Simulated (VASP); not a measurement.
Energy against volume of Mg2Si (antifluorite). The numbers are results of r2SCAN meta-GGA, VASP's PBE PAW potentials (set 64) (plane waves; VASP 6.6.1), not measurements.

| V (Å³/atom) | E (eV/atom) |
|---|---|
| 19.851 | -5.87438 |
| 20.485 | -5.88617 |
| 21.118 | -5.88979 |
| 21.752 | -5.88637 |
| 22.385 | -5.87690 |

Q: Fit a third-order Birch-Murnaghan equation of state.

A: 
```json
{
 "volume_per_atom": "21.11 Å³/atom",
 "bulk_modulus": "59.2 GPa",
 "pressure_derivative_of_the_bulk_modulus": "3.98",
 "lattice_constant_a": "6.327 Å"
}
```

The compound is Mg2Si in the antifluorite structure. It was relaxed first.
